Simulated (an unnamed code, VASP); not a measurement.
# PtSe2: VASP beside the unnamed code, part 2 of 2

Wanted: the spread between two codes on one cell, functional and k mesh. The structure shown is the end of the unnamed-code relaxation below.

VASP 6.6.1 and the unnamed code.

So far: Starting point; the unnamed code: relaxation, PBE with D3(BJ).

## Step 3: VASP: single point, PBE with D3(BJ)

Level of this step: PBE with D3(BJ); plane waves and PAW (Pt, Se) (VASP).

The same cell, functional, mesh and smearing now go to VASP, with its own data sets.

Lines of VASP's logs that name or quote its potential files are left out.

INCAR reads:

```
SYSTEM = PtSe2
PREC = Accurate
ENCUT = 500
EDIFF = 1E-06
NELM = 120
ISMEAR = -1
SIGMA = 0.02
LREAL = .FALSE.
ALGO = Normal
GGA = PE
IVDW = 12
NBANDS = 70
LASPH = .TRUE.
LORBIT = 11
LWAVE = .FALSE.
LCHARG = .FALSE.
ISIF = 2
GGA_COMPAT = .FALSE.
KPAR = 4
```

POSCAR reads:

```
PtSe2
1.0
    3.7576478152      0.0000000000      0.0000000000
   -1.8788239076      3.2542184665      0.0000000000
    0.0000000000      0.0000000000     37.6911630000
Pt Se
5 10
Direct
    0.9999999822      0.0000000178      0.2420965444
    0.9999999822      0.0000000178      0.3713198229
    0.9999999822      0.0000000178      0.5000000000
    0.9999999822      0.0000000178      0.6286801771
    0.9999999822      0.0000000178      0.7579034556
    0.6666666489      0.3333333511      0.2073736176
    0.3333333155      0.6666666845      0.2759399640
    0.6666666489      0.3333333511      0.3371874472
    0.3333333155      0.6666666845      0.4054660283
    0.6666666489      0.3333333511      0.4658536988
    0.3333333155      0.6666666845      0.5341463012
    0.6666666489      0.3333333511      0.5945339717
    0.3333333155      0.6666666845      0.6628125528
    0.6666666489      0.3333333511      0.7240600360
    0.3333333155      0.6666666845      0.7926263824
```

KPOINTS reads:

```
Automatic mesh
0
Gamma
10 10 1
0 0 0
```

PAW data sets: Pt and Se (PBE family, release 64).

On the command line:

```bash
> mpirun -np 4 vasp_std
```

Numbers of over 12 decimals in the logs are rounded to 6 here.

Output:

```text
[banner, memory and clock lines left out]
running    4 mpi-ranks, on    1 nodes
 distrk:  each k-point on    1 cores,    4 groups
 distr:  one band on    1 cores,    1 groups

 POSCAR found type information on POSCAR PtSe
 POSCAR found :  2 types and      15 ions
 LDA part: xc-table for (Slater+PW92), standard interpolation
 POSCAR, INCAR and KPOINTS ok, starting setup
 FFT: planning ... GRIDC
 FFT: planning ... GRID_SOFT
 FFT: planning ... GRID
 WAVECAR not read
 entering main loop
       N       E                     dE             d eps       ncg     rms          rms(c)
DAV:   1     0.731440962316E+03    0.73144E+03   -0.45872E+04  1976   0.130E+03
DAV:   2    -0.687427862365E+01   -0.73832E+03   -0.70058E+03  2468   0.251E+02
DAV:   3    -0.727122257731E+02   -0.65838E+02   -0.63290E+02  2336   0.745E+01
DAV:   4    -0.748454694381E+02   -0.21332E+01   -0.21151E+01  2408   0.138E+01
DAV:   5    -0.749001366737E+02   -0.54667E-01   -0.54603E-01  2392   0.220E+00    0.272E+01
DAV:   6    -0.721054938129E+02    0.27946E+01   -0.20691E+01  2128   0.239E+01    0.170E+01
DAV:   7    -0.713997185046E+02    0.70578E+00   -0.67892E+00  2104   0.150E+01    0.694E+00
DAV:   8    -0.712393587914E+02    0.16036E+00   -0.11483E+00  2372   0.833E+00    0.239E+00
DAV:   9    -0.711236721320E+02    0.11569E+00   -0.80850E-01  2370   0.641E+00    0.123E+00
DAV:  10    -0.710747209167E+02    0.48951E-01   -0.22527E-01  2230   0.333E+00    0.291E-01
DAV:  11    -0.710805265906E+02   -0.58057E-02   -0.65506E-02  2098   0.848E-01    0.363E-01
DAV:  12    -0.710804443122E+02    0.82278E-04   -0.18970E-03  2754   0.139E-01    0.344E-01
DAV:  13    -0.710805320781E+02   -0.87766E-04   -0.71955E-05  2190   0.403E-02    0.373E-01
DAV:  14    -0.710801611366E+02    0.37094E-03   -0.27739E-03  2298   0.296E-01    0.103E-01
[...]
DAV:  21    -0.710802010261E+02   -0.67461E-05   -0.23939E-06  1546   0.470E-03    0.330E-03
DAV:  22    -0.710802058914E+02   -0.48654E-05   -0.80908E-07  1308   0.322E-03    0.244E-03
DAV:  23    -0.710802087722E+02   -0.28808E-05   -0.22604E-07  1210   0.150E-03    0.217E-03
DAV:  24    -0.710802136815E+02   -0.49093E-05   -0.61214E-07  1362   0.157E-03    0.180E-03
DAV:  25    -0.710802156200E+02   -0.19385E-05   -0.20866E-07  1320   0.118E-03    0.596E-04
DAV:  26    -0.710802173687E+02   -0.17487E-05   -0.11222E-07  1252   0.736E-04    0.510E-04
DAV:  27    -0.710802185874E+02   -0.12186E-05   -0.51441E-08  1208   0.515E-04    0.730E-04
DAV:  28    -0.710802192494E+02   -0.66204E-06   -0.38518E-08  1202   0.653E-04
   1 F= -.77786706E+02 E0= -.77785240E+02  d E =-.293242E-02
```

Hardware: 4 MPI ranks of Intel Xeon Platinum 8375C at 2.90GHz (Ice Lake), shared host.

OUTCAR, selected parts (step 3):

```text
ion  position               nearest neighbor table
   1  1.000  0.000  0.242-   7 2.52   7 2.52   7 2.52   6 2.53   6 2.53   6 2.53
   2  1.000  0.000  0.371-   8 2.52   8 2.52   8 2.52   9 2.52   9 2.52   9 2.52
   3  1.000  0.000  0.500-  11 2.52  10 2.52  10 2.52  11 2.52  10 2.52  11 2.52
   4  1.000  0.000  0.629-  13 2.52  13 2.52  13 2.52  12 2.52  12 2.52  12 2.52
   5  1.000  0.000  0.758-  14 2.52  14 2.52  14 2.52  15 2.53  15 2.53  15 2.53
   6  0.667  0.333  0.207-   1 2.53   1 2.53   1 2.53
   7  0.333  0.667  0.276-   1 2.52   1 2.52   1 2.52
   8  0.667  0.333  0.337-   2 2.52   2 2.52   2 2.52
   9  0.333  0.667  0.405-   2 2.52   2 2.52   2 2.52
  10  0.667  0.333  0.466-   3 2.52   3 2.52   3 2.52
  11  0.333  0.667  0.534-   3 2.52   3 2.52   3 2.52
  12  0.667  0.333  0.595-   4 2.52   4 2.52   4 2.52
  13  0.333  0.667  0.663-   4 2.52   4 2.52   4 2.52
  14  0.667  0.333  0.724-   5 2.52   5 2.52   5 2.52
  15  0.333  0.667  0.793-   5 2.53   5 2.53   5 2.53

  LATTYP: Found a hexagonal cell.
 ALAT       =     3.7576478152
 C/A-ratio  =    10.0305203823

 Subroutine GETGRP returns: Found 12 space group operations
 (whereof 12 operations were pure point group operations)

The static configuration has the point symmetry D_3d.

 Found     14 irreducible k-points:

   k-points           NKPTS =     14   k-points in BZ     NKDIM =     14   number of bands    NBANDS=     70

   dimension x,y,z NGX =    28 NGY =   28 NGZ =  280
   dimension x,y,z NGXF=    56 NGYF=   56 NGZF=  560

   ENCUT  =  500.0 eV  36.75 Ry    6.06 a.u.   6.85  6.85 68.72*2*pi/ulx,y,z

   NELECT =     110.0000    total number of electrons

 k-points in reciprocal lattice and weights: Automatic mesh
   0.00000000  0.00000000  0.00000000       0.010
   0.10000000  0.00000000  0.00000000       0.060
   0.20000000  0.00000000  0.00000000       0.060
   0.30000000  0.00000000  0.00000000       0.060
   0.40000000  0.00000000  0.00000000       0.060
   0.50000000  0.00000000  0.00000000       0.030
   0.10000000  0.10000000  0.00000000       0.060
   0.20000000  0.10000000  0.00000000       0.120
   0.30000000  0.10000000  0.00000000       0.120
[...]
0.40000000  0.20000000  0.00000000       0.060
   0.30000000  0.30000000  0.00000000       0.060

 average (electrostatic) potential at core
       1 -72.4128       2 -72.4560       3 -72.4551       4 -72.4560       5 -72.4128
       6 -56.3786       7 -56.6406       8 -56.6677       9 -56.6861      10 -56.6926
      11 -56.6926      12 -56.6861      13 -56.6677      14 -56.6406      15 -56.3786

 E-fermi :   2.6374

 k-point     1 :       0.0000    0.0000    0.0000
  band No.  band energies     occupation
    ...
     50       1.5494      2.00000
     51       1.6188      2.00000
     52       1.6188      2.00000
     53       1.7964      2.00000
     54       2.4907      1.99870
     55       3.0952      0.00000
     56       3.8168      0.00000
     57       3.8168      0.00000
     58       4.1066      0.00000
     59       4.1066      0.00000
    ...

 k-point     2 :       0.1000    0.0000    0.0000
  band No.  band energies     occupation
    ...
     50       1.5533      2.00000
     51       1.6406      2.00000
     52       2.1036      2.00000
     53       2.3611      2.00000
     54       2.4809      1.99920
     55       2.7839      0.00132
     56       3.5997      0.00000
     57       3.6214      0.00000
     58       3.8302      0.00000
     59       3.9487      0.00000
    ...

 k-point     3 :       0.2000    0.0000    0.0000
  band No.  band energies     occupation
    ...
     51       1.4521      2.00000
     52       1.5470      2.00000
     53       1.7212      2.00000
     54       2.0903      2.00000
     55       2.5035      1.99753
     56       3.1514      0.00000
     57       3.2118      0.00000
     58       3.3600      0.00000
     59       3.5038      0.00000
     60       3.7248      0.00000
    ...

 Edisp (eV)   -6.70649

  Total      -0.02709    -0.02709    -0.05027    -0.00000     0.00000     0.00000
  in kB      -0.09417    -0.09417    -0.17475    -0.00000     0.00000     0.00000
  external pressure =       -0.12 kB  Pullay stress =        0.00 kB

  energy-cutoff  :      500.00
  volume of cell :      460.90
      direct lattice vectors                 reciprocal lattice vectors
     3.757647815  0.000000000  0.000000000     0.266123929  0.153646722  0.000000000
    -1.878823908  3.254218466  0.000000000     0.000000000  0.307293444  0.000000000
     0.000000000  0.000000000 37.691163000     0.000000000  0.000000000  0.026531418

 POSITION                                       TOTAL-FORCE (eV/Angst)
 -----------------------------------------------------------------------------------
      3.75765      0.00000      9.12490        -0.000000     -0.000000     -0.002758
      3.75765      0.00000     13.99548         0.000000     -0.000000      0.001247
      3.75765      0.00000     18.84558         0.000000     -0.000000     -0.000000
      3.75765      0.00000     23.69569        -0.000000      0.000000     -0.001247
      3.75765      0.00000     28.56626        -0.000000      0.000000      0.002758
      1.87882      1.08474      7.81615         0.000000      0.000000     -0.001697
     -0.00000      2.16948     10.40050         0.000000     -0.000000      0.005122
      1.87882      1.08474     12.70899        -0.000000      0.000000     -0.006381
     -0.00000      2.16948     15.28249        -0.000000      0.000000      0.007919
      1.87882      1.08474     17.55857         0.000000     -0.000000     -0.008480
     -0.00000      2.16948     20.13260        -0.000000     -0.000000      0.008480
      1.87882      1.08474     22.40868         0.000000     -0.000000     -0.007919
     -0.00000      2.16948     24.98218         0.000000     -0.000000      0.006381
      1.87882      1.08474     27.29066        -0.000000     -0.000000     -0.005122
     -0.00000      2.16948     29.87501        -0.000000     -0.000000      0.001697
 -----------------------------------------------------------------------------------
    total drift:                                0.000456     -0.000263     -0.000000

  FREE ENERGIE OF THE ION-ELECTRON SYSTEM (eV)
  ---------------------------------------------------
  free  energy   TOTEN  =       -77.7867060706 eV

  energy  without entropy=      -77.7837736501  energy(sigma->0) =      -77.78523986

 total charge
# of ion       s       p       d       tot
------------------------------------------
    1        0.672   0.681   8.006   9.358
    2        0.676   0.680   8.025   9.381
    3        0.675   0.678   8.028   9.382
    4        0.676   0.680   8.025   9.381
    5        0.672   0.681   8.006   9.358
    6        1.478   2.239   0.054   3.771
    7        1.486   2.223   0.070   3.780
    8        1.488   2.221   0.069   3.778
    9        1.488   2.220   0.070   3.779
   10        1.488   2.220   0.070   3.779
   11        1.488   2.220   0.070   3.779
   12        1.488   2.220   0.070   3.779
   13        1.488   2.221   0.069   3.778
   14        1.486   2.223   0.070   3.780
   15        1.478   2.239   0.054   3.771
--------------------------------------------------
tot         18.229  25.645  40.760  84.633

[... 3 further parts left out ...]
```

The run ends at a pressure of -0.01 GPa, with forces up to 0.0085 eV/Å.

## Step 4: Differences

Known differences besides the potentials themselves: the data sets hold 250 valence electrons in the unnamed code (on its PAW soft_1 files) and 110 in VASP; the cutoff is 600 eV in the unnamed code and 500 eV in VASP; the unnamed code's pressure holds a Pulay correction, VASP's none. Total energies have different zeros and are not compared.

The two programs side by side:

```csv
quantity,unnamed code,VASP,difference
pressure (GPa),0.00,-0.01,+0.01
```

The largest component of a force difference here is 7 meV/Å. Where the cell holds vacuum, a pressure given here is an average over it and none of the material.

## Step 5: What came out

| Property | Result |
| --- | --- |
| difference in pressure (single point, PBE with D3(BJ)) | 0.0087 GPa |

**Reading.** The difference in pressure is 0.0087 GPa (single point, PBE with D3(BJ)), within the 1 GPa picked in this series as the mark of a large difference. The data sets hold unlike numbers of valence electrons (250 in the unnamed code and 110 in VASP), so part of the differences may come from the potentials. Such differences can come from data sets, numerical settings and the points named under the comparisons, not from the functional's error against experiment.

[Lines on the potential files, build, host, timing and source positions are cut from VASP's logs without a mark.]

[Logs are printed without paths, hosts, clocks, repeated set-up lines and the standing remarks that a program may print on its own settings, such as how far it seeks lower states.]

[Hosts, paths, dates, database ids (printed as entryN), source tags and the programs' standing remarks are cut or masked in the printed files.]

[VASP runs that did not converge can be left out without a line of their own.]
